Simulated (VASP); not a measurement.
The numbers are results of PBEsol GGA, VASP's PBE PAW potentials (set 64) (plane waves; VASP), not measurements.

VASP ran on this input.

INCAR:
```
SYSTEM=Ta5Si3
PREC=Accurate; ENCUT=400; LREAL=Auto
LASPH=.TRUE.
EDIFF=1E-6; NELM=100; ALGO=Normal
LMAXMIX=6
ISMEAR=1; SIGMA=0.1
GGA=PS
IBRION=2; NSW=60; ISIF=3
EDIFFG=-0.02
LWAVE=.FALSE.; LCHARG=.FALSE.
```

File POSCAR:
```
Ta5Si3
1
   -3.2521072380     3.2521072380     5.9126266426
    3.2521072380    -3.2521072380     5.9126266426
    3.2521072380     3.2521072380    -5.9126266426
Ta Si
10 6
Direct
  0.0150667483   0.1850556008   0.5000000000
  0.9849332517   0.8149443992   0.5000000000
  0.1850556008   0.6850556008   0.1699888526
  0.8149443992   0.3149443992   0.8300111474
  0.6850556008   0.5150667483   0.5000000000
  0.3149443992   0.4849332517   0.5000000000
  0.5150667483   0.0150667483   0.8300111474
  0.4849332517   0.9849332517   0.1699888526
  0.5000000000   0.5000000000   0.0000000000
  0.0000000000   0.0000000000   0.0000000000
  0.1297611952   0.6297611952   0.7595223903
  0.8702388048   0.3702388048   0.2404776097
  0.6297611952   0.8702388048   0.5000000000
  0.3702388048   0.1297611952   0.5000000000
  0.7500000000   0.7500000000   0.0000000000
  0.2500000000   0.2500000000   0.0000000000
```

### KPOINTS
```
Regular mesh
0
gamma
 6 6 6
0 0 0
```

POTCAR, in this order: Ta_pv Si (PBE.64 set). Program: vasp_std.

Output

File OUTCAR:
```
 ion  position               nearest neighbor table
   1  0.015  0.185  0.500-  14 2.59  12 2.62  11 2.62  16 2.70  15 2.70   2 2.84   9 3.01  10 3.01
                             5 3.04   4 3.19   8 3.19   3 3.43   7 3.43   3 3.43   7 3.43   6 3.55
   2  0.985  0.815  0.500-  13 2.59  11 2.62  12 2.62  15 2.70  16 2.70   1 2.84   9 3.01  10 3.01
                             6 3.04   3 3.19   7 3.19   4 3.43   8 3.43   4 3.43   8 3.43   5 3.55
   3  0.185  0.685  0.170-  11 2.59  13 2.62  14 2.62  15 2.70  16 2.70   4 2.84  10 3.01   9 3.01
                             7 3.04   6 3.19   2 3.19   1 3.43   5 3.43   1 3.43   5 3.43   8 3.55
   4  0.815  0.315  0.830-  12 2.59  13 2.62  14 2.62  15 2.70  16 2.70   3 2.84  10 3.01   9 3.01
                             8 3.04   1 3.19   5 3.19   2 3.43   6 3.43   6 3.43   2 3.43   7 3.55
   5  0.685  0.515  0.500-  13 2.59  12 2.62  11 2.62  15 2.70  16 2.70   6 2.84  10 3.01   9 3.01
                             1 3.04   4 3.19   8 3.19   7 3.43   3 3.43   7 3.43   3 3.43   2 3.55
   6  0.315  0.485  0.500-  14 2.59  11 2.62  12 2.62  16 2.70  15 2.70   5 2.84  10 3.01   9 3.01
                             2 3.04   3 3.19   7 3.19   4 3.43   8 3.43   8 3.43   4 3.43   1 3.55
   7  0.515  0.015  0.830-  12 2.59  13 2.62  14 2.62  15 2.70  16 2.70   8 2.84  10 3.01   9 3.01
                             3 3.04   6 3.19   2 3.19   1 3.43   5 3.43   5 3.43   1 3.43   4 3.55
   8  0.485  0.985  0.170-  11 2.59  13 2.62  14 2.62  15 2.70  16 2.70   7 2.84  10 3.01   9 3.01
                             4 3.04   5 3.19   1 3.19   2 3.43   6 3.43   6 3.43   2 3.43   3 3.55
   9  0.500  0.500  0.000-  13 2.55  14 2.55  11 2.55  12 2.55  16 2.96  15 2.96   7 3.01   8 3.01
                             1 3.01   2 3.01   6 3.01   5 3.01   4 3.01   3 3.01
  10  0.000  0.000  0.000-  14 2.55  13 2.55  11 2.55  12 2.55  16 2.96  15 2.96   7 3.01   8 3.01
                             5 3.01   6 3.01   1 3.01   2 3.01   4 3.01   3 3.01
  11  0.130  0.630  0.760-  12 2.39  10 2.55   9 2.55   8 2.59   3 2.59   2 2.62   6 2.62   5 2.62
                             1 2.62
  12  0.870  0.370  0.240-  11 2.39   9 2.55  10 2.55   7 2.59   4 2.59   5 2.62   1 2.62   6 2.62
                             2 2.62
  13  0.630  0.870  0.500-  14 2.39  10 2.55   9 2.55   5 2.59   2 2.59   8 2.62   7 2.62   3 2.62
                             4 2.62
  14  0.370  0.130  0.500-  13 2.39   9 2.55  10 2.55   6 2.59   1 2.59   8 2.62   7 2.62   3 2.62
                             4 2.62
  15  0.750  0.750  0.000-   3 2.70   4 2.70   2 2.70   5 2.70   1 2.70   6 2.70   7 2.70   8 2.70
                             9 2.96  10 2.96
  16  0.250  0.250  0.000-   3 2.70   4 2.70   6 2.70   1 2.70   5 2.70   2 2.70   7 2.70   8 2.70
                             9 2.96  10 2.96
  LATTYP: Found a body centered tetragonal cell.
 ALAT       =     6.5042144760
 C/A-ratio  =     1.8180909207
 Subroutine PRICEL returns:
 Original cell was already a primitive cell.
 Subroutine GETGRP returns: Found 16 space group operations
The static configuration has the point symmetry C_4h.
...
```

**OSZICAR**
```
       N       E                     dE             d eps       ncg     rms          rms(c)
DAV:   1     0.112919570102E+04    0.11292E+04   -0.61296E+04  4984   0.139E+03
DAV:   2    -0.109629084141E+03   -0.12388E+04   -0.12060E+04  5320   0.430E+02
DAV:   3    -0.177621923997E+03   -0.67993E+02   -0.66214E+02  5968   0.877E+01
DAV:   4    -0.179678155392E+03   -0.20562E+01   -0.20195E+01  5720   0.134E+01
DAV:   5    -0.179741719540E+03   -0.63564E-01   -0.63301E-01  5928   0.222E+00    0.532E+01
DAV:   6    -0.171780178735E+03    0.79615E+01   -0.24622E+01  5392   0.178E+01    0.242E+01
DAV:   7    -0.170815633161E+03    0.96455E+00   -0.62454E+00  5768   0.932E+00    0.546E+00
DAV:   8    -0.170699402375E+03    0.11623E+00   -0.94641E-01  5984   0.519E+00    0.190E+00
DAV:   9    -0.170664904496E+03    0.34498E-01   -0.17119E-01  5928   0.172E+00    0.567E-01
DAV:  10    -0.170664029000E+03    0.87550E-03   -0.15376E-02  5664   0.507E-01    0.299E-01
DAV:  11    -0.170663918550E+03    0.11045E-03   -0.14511E-03  6056   0.148E-01    0.121E-01
DAV:  12    -0.170663902541E+03    0.16010E-04   -0.36120E-04  6112   0.991E-02    0.218E-02
DAV:  13    -0.170663895126E+03    0.74150E-05   -0.39769E-05  5840   0.293E-02    0.140E-02
DAV:  14    -0.170663893754E+03    0.13714E-05   -0.42889E-06  4864   0.815E-03    0.223E-03
DAV:  15    -0.170663893266E+03    0.48875E-06   -0.50382E-07  3128   0.368E-03
   1 F= -.17066389E+03 E0= -.17066569E+03  d E =-.170664E+03
       N       E                     dE             d eps       ncg     rms          rms(c)
DAV:   1    -0.170662966654E+03    0.92710E-03   -0.45708E-01  4976   0.299E+00    0.194E-01
DAV:   2    -0.170665466912E+03   -0.25003E-02   -0.32046E-02  5160   0.803E-01    0.775E-02
DAV:   3    -0.170665352103E+03    0.11481E-03   -0.10861E-03  5968   0.125E-01    0.347E-02
DAV:   4    -0.170665339117E+03    0.12986E-04   -0.10339E-04  6048   0.454E-02    0.202E-02
DAV:   5    -0.170665335410E+03    0.37067E-05   -0.16350E-05  6064   0.182E-02    0.116E-02
DAV:   6    -0.170665334302E+03    0.11077E-05   -0.47056E-06  4792   0.100E-02    0.487E-03
DAV:   7    -0.170665334056E+03    0.24695E-06   -0.48026E-07  3072   0.326E-03
   2 F= -.17066533E+03 E0= -.17066710E+03  d E =-.144079E-02
       N       E                     dE             d eps       ncg     rms          rms(c)
DAV:   1    -0.170665307350E+03    0.26952E-04   -0.93971E-03  5072   0.429E-01    0.276E-02
DAV:   2    -0.170665358441E+03   -0.51091E-04   -0.65663E-04  5168   0.115E-01    0.111E-02
DAV:   3    -0.170665355821E+03    0.26205E-05   -0.22433E-05  5976   0.179E-02    0.499E-03
DAV:   4    -0.170665355392E+03    0.42817E-06   -0.18626E-06  4072   0.645E-03
   3 F= -.17066536E+03 E0= -.17066711E+03  d E =-.146213E-02
       N       E                     dE             d eps       ncg     rms          rms(c)
DAV:   1    -0.170666372242E+03   -0.10164E-02   -0.16170E-01  4904   0.193E+00    0.351E-01
DAV:   2    -0.170665734587E+03    0.63765E-03   -0.10483E-02  5048   0.471E-01    0.130E-01
DAV:   3    -0.170665442471E+03    0.29212E-03   -0.13149E-03  5680   0.156E-01    0.343E-02
DAV:   4    -0.170665434331E+03    0.81392E-05   -0.93877E-05  5896   0.468E-02    0.244E-02
DAV:   5    -0.170665434108E+03    0.22312E-06   -0.25242E-05  5872   0.193E-02    0.114E-02
DAV:   6    -0.170665436030E+03   -0.19220E-05   -0.33609E-06  4296   0.868E-03    0.649E-03
DAV:   7    -0.170665437535E+03   -0.15042E-05   -0.81916E-07  3056   0.345E-03    0.105E-03
DAV:   8    -0.170665437630E+03   -0.95577E-07   -0.17663E-07  3016   0.193E-03
   4 F= -.17066544E+03 E0= -.17066713E+03  d E =-.822377E-04
       N       E                     dE             d eps       ncg     rms          rms(c)
DAV:   1    -0.170665731889E+03   -0.29435E-03   -0.30357E-02  4896   0.836E-01    0.152E-01
DAV:   2    -0.170665611102E+03    0.12079E-03   -0.19629E-03  5056   0.204E-01    0.563E-02
DAV:   3    -0.170665553166E+03    0.57935E-04   -0.24581E-04  5664   0.674E-02    0.149E-02
DAV:   4    -0.170665549908E+03    0.32585E-05   -0.17399E-05  5848   0.200E-02    0.105E-02
DAV:   5    -0.170665547871E+03    0.20366E-05   -0.46856E-06  4728   0.832E-03    0.489E-03
DAV:   6    -0.170665546982E+03    0.88912E-06   -0.56862E-07  3024   0.373E-03
   5 F= -.17066555E+03 E0= -.17066727E+03  d E =-.191590E-03
```

### OUTCAR
```
------------------------ aborting loop because EDIFF is reached ----------------------------------------
  FORCE on cell =-STRESS in cart. coord.  units (eV):
  Direction    XX          YY          ZZ          XY          YZ          ZX
  --------------------------------------------------------------------------------------
  Total        0.0877693      0.0877693      0.2330226      0.0000000      0.0000000      0.0000000
  in kB        0.5624329      0.5624329      1.4932289      0.0000000      0.0000000      0.0000000
  external PRESSURE =       0.8726982 kB  Pullay stress =       0.0000000 kB
  volume of cell :      250.02
      direct lattice vectors                 reciprocal lattice vectors
    -3.252448475  3.252448475  5.908829275     0.000000000  0.153730337  0.084619131
     3.252448475 -3.252448475  5.908829275     0.153730337  0.000000000  0.084619131
     3.252448475  3.252448475 -5.908829275     0.153730337  0.153730337  0.000000000
  FREE ENERGIE OF THE ION-ELECTRON SYSTEM (eV)
  ---------------------------------------------------
  free  energy   TOTEN  =      -170.6655469820 eV

  energy  without entropy=     -170.6707167843  energy(sigma->0) =     -170.66727025

 reached required accuracy - stopping structural energy minimisation
```
(Selected blocks of OUTCAR.)

**CONTCAR**
```
Ta5Si3
   1.00000000000000
    -3.2524484751915446    3.2524484751915446    5.9088292753645559
     3.2524484751915446   -3.2524484751915446    5.9088292753645559
     3.2524484751915446    3.2524484751915446   -5.9088292753645559
  Ta              Si
    10     6
Direct
     0.0144998225903660    0.1848605762731554    0.5000000000000000
     0.9855001774096340    0.8151394237268447    0.5000000000000000
     0.1848605762731554    0.6848605762731553    0.1703607537827911
     0.8151394237268447    0.3151394237268446    0.8296392462172087
     0.6848605762731553    0.5144998225903660    0.5000000000000000
     0.3151394237268446    0.4855001774096340    0.5000000000000000
     0.5144998225903660    0.0144998225903660    0.8296392462172087
     0.4855001774096340    0.9855001774096340    0.1703607537827911
     0.5000000000000000    0.5000000000000000    0.0000000000000000
     0.0000000000000000    0.0000000000000000    0.0000000000000000
     0.1300363794570318    0.6300363794570318    0.7600727588140688
     0.8699636205429682    0.3699636205429683    0.2399272411859312
     0.6300363794570318    0.8699636205429682    0.5000000000000000
     0.3699636205429683    0.1300363794570318    0.5000000000000000
     0.7500000000000000    0.7500000000000000    0.0000000000000000
     0.2500000000000000    0.2500000000000000    0.0000000000000000
```

OUTCAR:
```
 val. band max:        7.9315983864   @ k =  -0.3333   0.3333   0.1667

 cond. band min:       7.9763261857   @ k =   0.3333   0.3333  -0.0000


 Fermi energy:         7.9443563497

 k-point     1 :       0.0000    0.0000    0.0000
  band No.  band energies     occupation
      1     -26.8770      2.00000
      2     -26.8492      2.00000
      3     -26.8254      2.00000
      4     -26.8005      2.00000
      5     -26.8005      2.00000
      6     -26.7507      2.00000
      7     -26.7321      2.00000
      8     -26.7321      2.00000
      9     -26.6341      2.00000
     10     -26.6001      2.00000
     11     -26.6001      2.00000
     12     -26.5817      2.00000
     13     -26.5620      2.00000
     14     -26.5447      2.00000
     15     -26.5447      2.00000
     16     -26.5275      2.00000
     17     -26.5011      2.00000
     18     -26.4873      2.00000
     19     -26.3883      2.00000
     20     -26.3883      2.00000
     21     -26.3871      2.00000
     22     -26.3703      2.00000
     23     -26.2984      2.00000
     24     -26.2984      2.00000
     25     -26.2302      2.00000
     26     -26.2302      2.00000
     27     -26.1641      2.00000
     28     -26.1641      2.00000
     29     -26.1474      2.00000
     30     -26.1384      2.00000
     31      -4.1709      2.00000
     32      -2.3964      2.00000
     33      -1.0255      2.00000
     34      -0.4554      2.00000
     35       0.0201      2.00000
     36       0.0201      2.00000
     37       1.4301      2.00000
     38       1.8571      2.00000
     39       1.8756      2.00000
     40       2.1469      2.00000
     41       2.1469      2.00000
     42       2.7090      2.00000
     43       3.5304      2.00000
     44       3.5304      2.00000
     45       4.0305      2.00000
     46       4.2477      2.00000
     47       4.2909      2.00000
     48       4.2909      2.00000
     49       4.5599      2.00000
     50       4.5599      2.00000
     51       4.6754      2.00000
...
```

Unless said otherwise, spin-orbit coupling is left out, though it shifts the bands of the heavy elements here.

The structure comes from a computed database's Ta5Si3 entry (I4/mcm); how it stands against other phases isn't given here. This run relaxes it. Symmetry was kept, so distortions that lower it aren't found. The start is the result of an earlier pass.
